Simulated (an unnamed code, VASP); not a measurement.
# Cross-check of H20C30S7 (amorphous polythiophene at 400 K) between VASP and the unnamed code, part 2 of 2

Wanted: the spread between two codes on one cell, functional and k mesh. Of the first pair: The structure shown is the start of the unnamed-code relaxation below; VASP solves that cell, so the two are compared at the walk's first step.

VASP 6.6.1 and the unnamed code.

So far. Step 3 (VASP: single point, PBE with D3(BJ), start cell, pair 1): The run ends at a pressure of 2.27 GPa, with forces up to 4.4 eV/Å.

### 4. Comparison

Known differences besides the potentials themselves: fixed occupations in the unnamed code, narrow Gaussian smearing in VASP; the cutoff is 420 eV in the unnamed code and 520 eV in VASP (PREC = Accurate, projectors in real space). Total energies have different zeros and are not compared.

Forces on 9 of the 114 atoms, those with the largest forces and the largest differences (eV/Å; atoms numbered as in POSCAR):

```
atom        unnamed x, y, z           VASP x, y, z
 C14  -1.879, 1.357, -2.377  -1.763, 1.349, -2.317
 C26   -3.679, 0.902, 0.644   -3.598, 0.934, 0.496
 C41  -2.234, 2.694, -2.378  -2.248, 2.721, -2.401
 C43   1.829, -3.898, 0.748   1.856, -3.872, 0.864
 C44   -0.822, 2.542, 2.241   -0.783, 2.518, 2.375
 C45  1.486, -2.108, -3.427  1.473, -2.114, -3.457
 C57    2.108, 1.217, 1.939    2.137, 1.226, 1.936
 S64    0.156, 0.109, 1.952    0.077, 0.050, 1.834
 S67   2.197, 0.241, -1.171   2.177, 0.189, -1.026
```

The forces differ by 46 meV/Å r.m.s., which is 4.2 % of the r.m.s. force of 1.095 eV/Å (both taken over all components).

### 5. The unnamed code: relaxation, PBE with D3(BJ)

This run makes the geometry at which the two programs are then compared. The cell compared in this pair holds 1419.85 Å³, against 1567.05 Å³ for the pair before.

The structure compared here is the end of the unnamed-code relaxation.

This is the run of step 2 again, met here at its other cell.

### 6. VASP: single point, PBE with D3(BJ), relaxed cell, pair 2

The same cell, functional and mesh now go to VASP, with its own data sets.

INCAR reads:

```
SYSTEM = H20C30S7
PREC = Accurate
ENCUT = 600
EDIFF = 1E-06
NELM = 120
ISMEAR = 0
SIGMA = 0.01
LREAL = Auto
ALGO = Normal
GGA = PE
IVDW = 12
NBANDS = 272
LORBIT = 11
LWAVE = .FALSE.
LCHARG = .FALSE.
ISIF = 2
LASPH = .TRUE.
GGA_COMPAT = .FALSE.
EFERMI = MIDGAP
NCORE = 4
```

POSCAR reads:

```
H20C30S7
1.0
   11.1142340000     -0.9885310000      0.0726770000
   -0.9885310000     10.9935650000     -0.0719650000
    0.0726770000     -0.0719650000     11.7150240000
C S H
60 14 40
Direct
    0.9562100000      0.4621900000      0.3108400000
    0.9190400000      0.4739400000      0.1904200000
    0.8081800000      0.4901200000      0.1487800000
    0.8038200000      0.4918500000      0.0279300000
    0.9119800000      0.4768200000      0.9756200000
    0.9401700000      0.4672900000      0.8553600000
    0.8693800000      0.4047000000      0.7694700000
    0.9296800000      0.4099100000      0.6622400000
    0.0470600000      0.4762900000      0.6646100000
    0.1406700000      0.4936900000      0.5764800000
    0.2211900000      0.5993400000      0.5469200000
    0.3098400000      0.5781400000      0.4650400000
    0.2972400000      0.4562200000      0.4304800000
    0.3793400000      0.3952500000      0.3617900000
    0.3635700000      0.3310200000      0.2595100000
    0.4616700000      0.2706500000      0.2298000000
    0.5537800000      0.2877000000      0.3100000000
    0.6627400000      0.2349700000      0.3138000000
    0.7278800000      0.1924000000      0.2251600000
    0.8284200000      0.1425500000      0.2617700000
    0.8431700000      0.1472200000      0.3794600000
    0.9371600000      0.1096100000      0.4456200000
    0.9478700000      0.1025200000      0.5633300000
    0.0554000000      0.0634800000      0.5972200000
    0.1293000000      0.0404800000      0.5060800000
    0.2417700000      0.9938200000      0.5071900000
    0.2887100000      0.9308700000      0.5926300000
    0.4007900000      0.8952100000      0.5617300000
    0.4403800000      0.9289400000      0.4528400000
    0.5494100000      0.9026500000      0.3891400000
[... 78 atom lines left out ...]
    0.0840200000      0.7321500000      0.3083800000
    0.0588000000      0.7882200000      0.5296900000
    0.9626400000      0.7373800000      0.7341000000
    0.7518000000      0.6803700000      0.8341700000
    0.6655100000      0.5573500000      0.7547500000
    0.6241100000      0.7047400000      0.7545300000
```

KPOINTS reads:

```
Automatic mesh
0
Gamma
1 1 1
0 0 0
```

PAW data sets: C, S and H (PBE family, release 64).

Run with:

```bash
$ mpirun -np 16 vasp_gam
```

Numbers of over 12 decimals in the logs are rounded to 6 here.

The program printed:

```text
[... set-up lines as in an earlier step ...]
 entering main loop
       N       E                     dE             d eps       ncg     rms          rms(c)
DAV:   1     0.278620790234E+04    0.27862E+04   -0.20076E+05   552   0.138E+03
DAV:   2    -0.473525285048E+03   -0.32597E+04   -0.30755E+04   680   0.292E+02
DAV:   3    -0.804429829339E+03   -0.33090E+03   -0.32644E+03   688   0.925E+01
DAV:   4    -0.814190193638E+03   -0.97604E+01   -0.96999E+01   680   0.179E+01
[...]
DAV:  15    -0.739704946832E+03    0.40932E-05   -0.67474E-05   632   0.244E-02    0.164E-02
DAV:  16    -0.739704947279E+03   -0.44696E-06   -0.41186E-05   672   0.152E-02    0.125E-02
DAV:  17    -0.739704946534E+03    0.74516E-06   -0.77164E-06   656   0.580E-03
   1 F= -.75020454E+03 E0= -.75020454E+03  d E =0.000000E+00
```

OUTCAR, selected parts (step 6):

```text
  FREE ENERGIE OF THE ION-ELECTRON SYSTEM (eV)
  ---------------------------------------------------
  free  energy   TOTEN  =      -750.2045427253 eV

  energy  without entropy=     -750.2045427253  energy(sigma->0) =     -750.20454273
```

The run ends at a pressure of -0.21 GPa, with forces up to 0.14 eV/Å.

### 7. Side by side

What differs besides the data sets and the points named for the pairs above, as far as they apply: the cutoff is 420 eV in the unnamed code and 600 eV in VASP (PREC = Accurate, projectors in real space). Total energies have different zeros and are not compared.

The two programs side by side:

```
              quantity  unnamed  VASP  difference
        pressure (GPa)   -0.02  -0.21       +0.19
gap on the k mesh (eV)   1.543  1.536      +0.007
```

Forces on 8 of the 114 atoms, those with the largest forces and the largest differences (eV/Å; atoms numbered as in POSCAR):

```
atom         unnamed x, y, z            VASP x, y, z
 C32     0.028, 0.006, 0.002   0.085, -0.059, -0.073
 C35    0.023, 0.009, -0.009    0.032, 0.040, -0.114
 S62    0.035, -0.048, 0.019  -0.059, -0.110, -0.028
 S63   -0.012, 0.005, -0.013    0.023, 0.121, -0.017
 S64  -0.011, -0.003, -0.007  -0.061, -0.044, -0.106
 S67   -0.008, -0.016, 0.011   -0.003, -0.069, 0.116
 S68   -0.035, -0.023, 0.004   -0.072, -0.005, 0.116
 S74     0.013, 0.003, 0.019     0.113, 0.023, 0.063
```

The forces differ by 41 meV/Å r.m.s., where the r.m.s. force is 0.008 eV/Å in the unnamed code and 0.043 eV/Å in VASP: the atoms lie near their places of rest in the unnamed code, so a percentage would say little (all taken over all components). A gap on the mesh is an upper bound, since the band edges may lie between its points.

### 8. Outcome

```
r.m.s. force difference (single point, PBE with D3(BJ), start cell, pair 1)   : 4.2 % of the r.m.s. force
r.m.s. force difference (single point, PBE with D3(BJ), relaxed cell, pair 2) : 41 meV/Å
```

What this shows: The r.m.s. force difference is 41 meV/Å (single point, PBE with D3(BJ), relaxed cell, pair 2), beyond the 12 meV/Å picked in this series as the mark of a large difference. What causes the difference of the single point, PBE with D3(BJ), start cell, pair 1 pair stays open here. What causes the difference of the single point, PBE with D3(BJ), relaxed cell, pair 2 pair stays open here. How closely two codes agree says nothing of how well the functional describes the real material.

[Lines on the potential files, build, host, timing and source positions are cut from VASP's logs without a mark.]

[Logs are printed without paths, hosts, clocks, repeated set-up lines and the standing remarks that a program may print on its own settings, such as how far it seeks lower states.]

[Hosts, paths, dates, database ids (printed as entryN), source tags and the programs' standing remarks are cut or masked in the printed files.]

[VASP runs that did not converge can be left out without a line of their own.]
